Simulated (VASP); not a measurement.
# Si (a cell with a defect) in VASP: relaxation of the atoms with LDA

Aim: the relaxation of the atoms of Si (a cell with a defect) with LDA.

Program: VASP 6.6.1. These are calculated values, not measurements. Logs are shortened: lines on timing, memory, paths and dates and some standing lists are left out, and cuts for length are marked.

## (1) The cell of the first run

The cell holds a defect, 17 atoms: a = 7.679 Å, b = 7.679 Å, c = 7.679 Å, α = 60.00°, β = 60.00°, γ = 60.00°.

## (2) Relaxation of the atoms, LDA

File INCAR:

```
SYSTEM = Si
PREC = Accurate
ENCUT = 520
EDIFF = 1E-7
ISMEAR = -1
SIGMA = 0.02
LREAL = Auto
LASPH = .TRUE.
NELM = 60
ALGO = Normal
ISIF = 2
LWAVE = .FALSE.
LCHARG = .FALSE.
GGA = CA
IBRION = 2
NSW = 45
EDIFFG = -0.08
```

File KPOINTS:

```
Automatic mesh
0
G
  2 2 2
  0 0 0
```

File POSCAR:

```
Si
1.0
    0.0000000000      5.4300000000      5.4300000000
    5.4300000000      0.0000000000      5.4300000000
    5.4300000000      5.4300000000      0.0000000000
Si
17
Direct
    0.0000000000      0.0000000000      0.0000000000
    0.1250000000      0.1250000000      0.1250000000
    0.0000000000      0.0000000000      0.5000000000
    0.1250000000      0.1250000000      0.6250000000
    0.0000000000      0.5000000000      0.0000000000
    0.1250000000      0.6250000000      0.1250000000
    0.0000000000      0.5000000000      0.5000000000
    0.1250000000      0.6250000000      0.6250000000
    0.5000000000      0.0000000000      0.0000000000
    0.6250000000      0.1250000000      0.1250000000
    0.5000000000      0.0000000000      0.5000000000
    0.6250000000      0.1250000000      0.6250000000
    0.5000000000      0.5000000000      0.0000000000
    0.6250000000      0.6250000000      0.1250000000
    0.5000000000      0.5000000000      0.5000000000
    0.6250000000      0.6250000000      0.6250000000
    0.2578470000      0.7417209000      0.2520337000
```

Potentials or basis: VASP PAW LDA potentials, release 64 (Si).

The run is started by

```console
$ cat potpaw_LDA.64/Si/POTCAR > POTCAR
$ mpirun -np 1 vasp_std > vasp.out
```

OUTCAR:

```text
SYSTEM = Si
   PREC = Accurate
   ENCUT = 520
   EDIFF = 1E-7
   ISMEAR = -1
   LREAL = Auto
   LASPH = .TRUE.
   NELM = 60
   ISIF = 2
   GGA = CA
   IBRION = 2
   NSW = 45
   EDIFFG = -0.08

 ion  position               nearest neighbor table
   1  0.000  0.000  0.000-   2 2.35   4 2.35   6 2.35  10 2.35  17 2.77
   2  0.125  0.125  0.125-   1 2.35   3 2.35   5 2.35   9 2.35  17 2.40
   3  0.000  0.000  0.500-   2 2.35   4 2.35   8 2.35  12 2.35  17 2.75
   4  0.125  0.125  0.625-   1 2.35   3 2.35   7 2.35  11 2.35
   5  0.000  0.500  0.000-   2 2.35   6 2.35   8 2.35  14 2.35
   6  0.125  0.625  0.125-   1 2.35   5 2.35   7 2.35  13 2.35  17 2.36
   7  0.000  0.500  0.500-   4 2.35   6 2.35   8 2.35  16 2.35  17 2.71
   8  0.125  0.625  0.625-  17 2.34   5 2.35   7 2.35  15 2.35   3 2.35
   9  0.500  0.000  0.000-   2 2.35  10 2.35  12 2.35  14 2.35  17 2.72
  10  0.625  0.125  0.125-   1 2.35   9 2.35  11 2.35  13 2.35
  11  0.500  0.000  0.500-   4 2.35  10 2.35  12 2.35  16 2.35
  12  0.625  0.125  0.625-   3 2.35   9 2.35  11 2.35  15 2.35
  13  0.500  0.500  0.000-   6 2.35  10 2.35  14 2.35  16 2.35  17 2.68
  14  0.625  0.625  0.125-  17 2.30   9 2.35  13 2.35  15 2.35   5 2.35
  15  0.500  0.500  0.500-   8 2.35  12 2.35  14 2.35  16 2.35  17 2.66
  16  0.625  0.625  0.625-   7 2.35  11 2.35  13 2.35  15 2.35
  17  0.258  0.742  0.252-  14 2.30   8 2.34   6 2.36   2 2.40  15 2.66  13 2.68   7 2.71   9 2.72
                             3 2.75   1 2.77

  LATTYP: Found a face centered cubic cell.
 ALAT       =    10.8600000000

  Lattice vectors:

 A1 = (   0.0000000000,   5.4300000000,   5.4300000000)
 A2 = (   5.4300000000,   0.0000000000,   5.4300000000)
 A3 = (   5.4300000000,   5.4300000000,   0.0000000000)

Analysis of symmetry for initial positions (statically):
=====================================================================
 Subroutine PRICEL returns:
 Original cell was already a primitive cell.

 Routine SETGRP: Setting up the symmetry group for a
 face centered cubic supercell.

 Subroutine GETGRP returns: Found  1 space group operations
 (whereof  1 operations were pure point group operations)
 out of a pool of 48 trial point group operations.

The static configuration has the point symmetry C_1 .

Analysis of symmetry for dynamics (positions and initial velocities):
=====================================================================
 Subroutine PRICEL returns:
 Original cell was already a primitive cell.

 Routine SETGRP: Setting up the symmetry group for a
 face centered cubic supercell.

 Subroutine GETGRP returns: Found  1 space group operations
 (whereof  1 operations were pure point group operations)
 out of a pool of 48 trial point group operations.

The dynamic configuration has the point symmetry C_1 .

 Subroutine INISYM returns: Found  1 space group operations
 (whereof  1 operations are pure point group operations),
 and found     1 'primitive' translations

----------------------------------------------------------------------------------------

                                     Primitive cell

  volume of cell :     320.2060

  direct lattice vectors                    reciprocal lattice vectors
     0.000000000  5.430000000  5.430000000    -0.092081031  0.092081031  0.092081031
     5.430000000  0.000000000  5.430000000     0.092081031 -0.092081031  0.092081031
     5.430000000  5.430000000  0.000000000     0.092081031  0.092081031 -0.092081031

  length of vectors
     7.679179644  7.679179644  7.679179644     0.159489025  0.159489025  0.159489025

  position of ions in fractional coordinates (direct lattice)
     0.000000000  0.000000000  0.000000000
     0.125000000  0.125000000  0.125000000
     0.000000000  0.000000000  0.500000000
     0.125000000  0.125000000  0.625000000
     0.000000000  0.500000000  0.000000000
     0.125000000  0.625000000  0.125000000
[... 9 lines left out ...]
     0.625000000  0.625000000  0.625000000
     0.257847000  0.741720900  0.252033700

  ion indices of the primitive-cell ions
   primitive index   ion index
                 1           1
                 2           2
                 3           3
                 4           4
                 5           5
                 6           6
[... 9 lines left out ...]
                16          16
                17          17

----------------------------------------------------------------------------------------

 KPOINTS: Automatic mesh

Automatic generation of k-mesh.
 Grid dimensions read from file:
 generate k-points for:    2    2    2

 Generating k-lattice:

  Cartesian coordinates                     Fractional coordinates (reciprocal lattice)
    -0.046040516  0.046040516  0.046040516     0.500000000  0.000000000  0.000000000
     0.046040516 -0.046040516  0.046040516     0.000000000  0.500000000  0.000000000
     0.046040516  0.046040516 -0.046040516     0.000000000  0.000000000  0.500000000

  Length of vectors
     0.079744512  0.079744512  0.079744512

  Shift w.r.t. Gamma in fractional coordinates (k-lattice)
     0.000000000  0.000000000  0.000000000

 Subroutine IBZKPT returns following result:
 ===========================================

 Found      8 irreducible k-points:

 Following reciprocal coordinates:
            Coordinates               Weight
  0.000000  0.000000  0.000000      1.000000
  0.500000  0.000000  0.000000      1.000000
  0.000000  0.500000  0.000000      1.000000
  0.000000  0.000000  0.500000      1.000000
  0.500000  0.500000  0.500000      1.000000
  0.500000  0.500000  0.000000      1.000000
  0.000000  0.500000  0.500000      1.000000
  0.500000  0.000000  0.500000      1.000000
   k-points           NKPTS =      8   k-points in BZ     NKDIM =      8   number of bands    NBANDS=     43
   number of dos      NEDOS =    301   number of ions     NIONS =     17
   total plane-waves  NPLWV = 216000
   dimension x,y,z NGX =    60 NGY =   60 NGZ =   60
   dimension x,y,z NGXF=   120 NGYF=  120 NGZF=  120
   ions per type =              17
   NGX,Y,Z   is equivalent  to a cutoff of  12.99, 12.99, 12.99 a.u.
   NGXF,Y,Z  is equivalent  to a cutoff of  25.98, 25.98, 25.98 a.u.
 SYSTEM =  Si
   PREC   = accura    normal or accurate (medium, high low for compatibility)
   ISTART =      0    job   : 0-new  1-cont  2-samecut
   ICHARG =      2    charge: 1-file 2-atom 10-const
   ISPIN  =      1    spin polarized calculation?
   LNONCOLLINEAR =      F non collinear calculations
   LSORBIT =      F    spin-orbit coupling
   LASPH  =      T    aspherical Exc in radial PAW
   ENCUT  =  520.0 eV  38.22 Ry    6.18 a.u.  14.28 14.28 14.28*2*pi/ulx,y,z
   NELM   =     60;   NELMIN=  2; NELMDL= -5     # of ELM steps
   EDIFF  = 0.1E-06   stopping-criterion for ELM
   LREAL  =      T    real-space projection
   EDIFFG = -.8E-01   stopping-criterion for IOM
   NSW    =     45    number of steps for IOM
   IBRION =      2    ionic relax: 0-MD 1-quasi-New 2-CG
   NFREE  =      1    steps in history (QN), initial steepest desc. (CG)
   ISIF   =      2    stress and relaxation
   ISYM   =      2    0-nonsym 1-usesym 2-fastsym
   POTIM  = 0.5000    time-step for ionic-motion
   TEBEG  =    0.0;   TEEND  =   0.0 temperature during run
   PSTRESS=    0.0 pullay stress
   NELECT =      68.0000    total number of electrons
   NUPDOWN=      -1.0000    fix difference up-down
   EMIN   =  10.00;   EMAX   =-10.00  energy-range for DOS
   EFERMI =   0.00;   METHOD = LEGACY
   ISMEAR =    -1;   SIGMA  =   0.02  broadening in eV -4-tet -1-fermi 0-gaus
   EFERMI_NEDOS =   21; number of points for ismear=-14 and -15
   IALGO  =     38    algorithm
   IMIX   =      4    mixing-type and parameters
     AMIX     =   0.40;   BMIX     =  1.00
     AMIX_MAG =   1.60;   BMIX_MAG =  1.00
  volume/ion in A,a.u.               =      18.84       127.11
  Fermi-wavevector in a.u.,A,eV,Ry     =   0.976715  1.845724 12.979587  0.953973
  Thomas-Fermi vector in A             =   2.107356
   LORBIT       =      0    0 simple, 1 ext, 2 COOP (PROOUT), +10 PAW based schemes
   GGA     = CA    functional components
   LHFCALC =     F    Hartree Fock is set to
   AEXX    =    0.0000 exact exchange contribution
   IVDW    =     0    specifies the selected vdW correction
   LEPSILON=     F    determine dielectric tensor
   LRPA    =     F    only Hartree local field effects (RPA)
 conjugate gradient relaxation of ions
 non-spin polarized calculation
  energy-cutoff  :      520.00
  volume of cell :      320.21
 maximum number of plane-waves:      8646
 NGX is ok and might be reduce to    60
   NGX = 29   NGY = 29   NGZ = 29

--------------------------------------- Ionic step        1  -------------------------------------------

 number of electron      68.0000004 magnetization

 Free energy of the ion-electron system (eV)
  ---------------------------------------------------
  ext. energy  EPLUGINS =         0.00000000
  ---------------------------------------------------
  free energy    TOTEN  =       -97.43766411 eV

  energy without entropy =      -97.42804521  energy(sigma->0) =      -97.43285466

------------------------ aborting loop because EDIFF is reached ----------------------------------------

  FORCE on cell =-STRESS in cart. coord.  units (eV):
  Direction    XX          YY          ZZ          XY          YZ          ZX
  --------------------------------------------------------------------------------------
  -------------------------------------------------------------------------------------
  Total        4.4163760      4.4337399      4.4058956     -0.0029065      0.4084507     -0.6464201
  in kB       22.0977035     22.1845849     22.0452637     -0.0145427      2.0437171     -3.2344166
  external PRESSURE =      22.1091840 kB  Pullay stress =       0.0000000 kB
[... 240 lines left out ...]
  energy  without entropy=      -97.5455593711  energy(sigma->0) =      -97.55124204

--------------------------------------- Ionic step        6  -------------------------------------------

 number of electron      68.0000001 magnetization

 Free energy of the ion-electron system (eV)
  ---------------------------------------------------
  ext. energy  EPLUGINS =         0.00000000
  ---------------------------------------------------
  free energy    TOTEN  =       -97.55776310 eV

  energy without entropy =      -97.54650044  energy(sigma->0) =      -97.55213177

 E-fermi :   6.7904     XC(G=0):  -9.8493

 val. band max:        6.5756594575   @ k =   0.0000   0.0000   0.0000
 cond. band min:       6.8075176326   @ k =   0.5000   0.5000   0.0000
 fundamental gap:      0.2318581751
 Fermi energy:         6.7903938730

 k-point     1 :       0.0000    0.0000    0.0000
  band No.  band energies     occupation
      1      -6.3628      2.00000
      2      -3.8194      2.00000
      3      -3.6726      2.00000
      4      -3.6702      2.00000
      5      -3.6679      2.00000
      6      -2.8463      2.00000
[... 401 lines left out ...]
  FREE ENERGIE OF THE ION-ELECTRON SYSTEM (eV)
  ---------------------------------------------------
  free  energy   TOTEN  =       -97.5577631007 eV

  energy  without entropy=      -97.5465004439  energy(sigma->0) =      -97.55213177

 reached required accuracy - stopping structural energy minimisation
```

Wall time 14 min (1 thread of Oxide Virtual Turin-like, shared host); peak memory 0.35 GiB.

Results:

```yaml
Free_energy: -97.5578 eV
Energy_gained_by_relaxing: 7.1 meV/atom
Ionic_steps: 6
Pressure_after_relaxing: 1.7 GPa
Largest_force_after_relaxing: 0.046 eV/Å
Band_gap_on_the_k_mesh: zero (bands 34 and 35 overlap by 0.24 eV)
```

Forces in eV/Å, atoms in the order of the input:
```
Si  -0.005 -0.003 -0.006
Si  -0.009  0.013 -0.003
Si   0.001  0.008 -0.010
Si   0.000 -0.002  0.005
Si   0.010 -0.016 -0.002
Si  -0.003  0.017  0.004
Si   0.004  0.002  0.001
Si  -0.011  0.008  0.003
Si  -0.013  0.012  0.001
Si   0.005 -0.004  0.001
Si   0.000  0.000  0.000
Si   0.005 -0.006  0.003
Si   0.002  0.005  0.007
Si  -0.006  0.011 -0.004
Si  -0.003 -0.004  0.003
Si  -0.002 -0.001 -0.005
Si   0.024 -0.039  0.002
```

The path:
```tsv
step	energy change (eV)	largest force (eV/Å)	pressure (GPa)
1	0.0000	1.0799	2.21
2	-0.1139	0.1581	1.77
3	-0.1153	0.2047	1.73
4	-0.1191	0.0814	1.72
5	-0.1193	0.0879	1.72
6	-0.1201	0.0457	1.73
```

Final structure:
```
Si
1.0
     0.00000    5.43000    5.43000
     5.43000    0.00000    5.43000
     5.43000    5.43000    0.00000
Si
17
Cartesian
  5.4297 10.8284 5.4299
  1.3723 1.3424 1.3720
  2.7472 8.1455 5.4298
  4.0676 4.0778 1.3614
  2.7067 0.0132 2.7146
  4.0529 1.3363 4.0524
  5.4299 8.1454 8.1116
  6.8116 4.0948 4.0492
  5.4293 8.1458 2.7480
  1.3615 4.0786 4.0675
  2.7154 5.4294 2.7151
  4.0663 6.7835 4.0669
  8.1107 8.1457 5.4304
  4.0448 4.0997 6.8161
  5.4295 5.4649 5.4303
  6.7932 6.7823 6.7939
  5.4175 2.7348 5.4285
```

Levels at points of the mesh, in eV from the Fermi level:
| k point | band 30 | band 31 | band 32 | band 33 | band 34 | band 35 | band 36 | band 37 | band 38 | band 39 |
| --- | --- | --- | --- | --- | --- | --- | --- | --- | --- | --- |
| (0.00, 0.00, 0.00) | -1.67 | -0.77 | -0.76 | -0.76 | -0.23 | -0.22 | -0.21 | 0.06 | 0.06 | 0.40 |
| (0.50, 0.00, 0.00) | -1.51 | -1.51 | -1.36 | -1.36 | -0.34 | 0.53 | 0.55 | 0.88 | 0.88 | 1.27 |
| (0.00, 0.50, 0.00) | -1.51 | -1.51 | -1.36 | -1.36 | -0.34 | 0.53 | 0.54 | 0.88 | 0.88 | 1.26 |
| (0.00, 0.00, 0.50) | -1.51 | -1.51 | -1.36 | -1.36 | -0.34 | 0.52 | 0.55 | 0.88 | 0.88 | 1.27 |
| (0.50, 0.50, 0.50) | -1.51 | -1.51 | -1.36 | -1.36 | -0.34 | 0.52 | 0.55 | 0.88 | 0.88 | 1.26 |
| (0.50, 0.50, 0.00) | -1.95 | -1.95 | -1.81 | -0.97 | 0.02 | 0.72 | 1.03 | 1.03 | 1.14 | 1.91 |
| (0.00, 0.50, 0.50) | -1.95 | -1.95 | -1.81 | -0.97 | 0.02 | 0.72 | 1.03 | 1.04 | 1.14 | 1.91 |
| (0.50, 0.00, 0.50) | -1.95 | -1.95 | -1.81 | -0.97 | 0.02 | 0.72 | 1.03 | 1.04 | 1.14 | 1.91 |

Caveat: the k points lie up to 0.50 Å⁻¹ apart; the relaxation stopped at a loose force limit of 0.08 eV/Å, so its end isn't a converged minimum.
